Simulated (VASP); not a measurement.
Input:

```
TiO2
1.0
    4.38193     0.00000     0.00000
    0.00000     4.38193     0.00000
    0.00000     0.00000     2.85919
Ti O
2 4
Cartesian
  0.00000   0.00000   0.00000
  2.19097   2.19097   1.42960
  1.32161   1.32161   0.00000
  3.51258   0.86935   1.42960
  0.86935   3.51258   1.42960
  3.06032   3.06032   0.00000
```

Calculation: LDA (Ceperley-Alder, Perdew-Zunger), VASP's LDA PAW potentials (set 64) (plane waves; VASP). Numerical set-up: 620 eV cut-off, 5×5×8 Γ-centred mesh, Gaussian smearing of 0.050 eV, potentials Ti_sv O.

Energy and stress use the plane-wave basis of the starting cell.

### Question
The ions, cell shape and volume at an external pressure of 45.0 GPa are relaxed. Predict the relaxed structure.

### Answer

```
TiO2
1.0
    4.31733     0.00000     0.00000
    0.00000     4.31733     0.00000
    0.00000     0.00000     2.83573
Ti O
2 4
Direct
  0.00000   0.00000   0.00000
  0.50000   0.50000   0.50000
  0.30138   0.30138   0.00000
  0.80138   0.19862   0.50000
  0.19862   0.80138   0.50000
  0.69862   0.69862   0.00000
```
Space group P4_2/mnm (136), at a tolerance of 0.03 Å.

### Question
How do energy and volume change from the first to the last step?

### Answer
The energy (σ→0) changes by +79.1 meV/atom and the volume by -3.7 %, in 10 ionic steps.

| step | E(σ→0) (eV) | max force (eV/Å) | pressure (GPa) | volume (Å³) |
|---|---|---|---|---|
| 1 | -58.2910 | 0.015 | 29.87 | 54.90 |
| 2 | -55.9110 | 0.571 | 92.06 | 48.32 |
| 3 | -57.8470 | 0.129 | 44.48 | 52.98 |
| 4 | -57.8311 | 0.134 | 44.90 | 52.92 |
| 5 | -57.8201 | 0.137 | 45.16 | 52.88 |
| 6 | -57.8005 | 0.125 | 45.29 | 52.80 |
| 7 | -57.8088 | 0.031 | 45.30 | 52.83 |
| 8 | -57.8368 | 0.017 | 44.43 | 52.93 |
| 9 | -57.8269 | 0.022 | 44.68 | 52.89 |
| 10 | -57.8161 | 0.018 | 45.00 | 52.86 |

The compound is TiO2 in the rutile structure. This run relaxes it under an external pressure of 45 GPa, where rutile is no longer the stable phase: denser structures of TiO2 take over, and a local relaxation doesn't reach them. Symmetry was kept, so distortions that lower it aren't found.
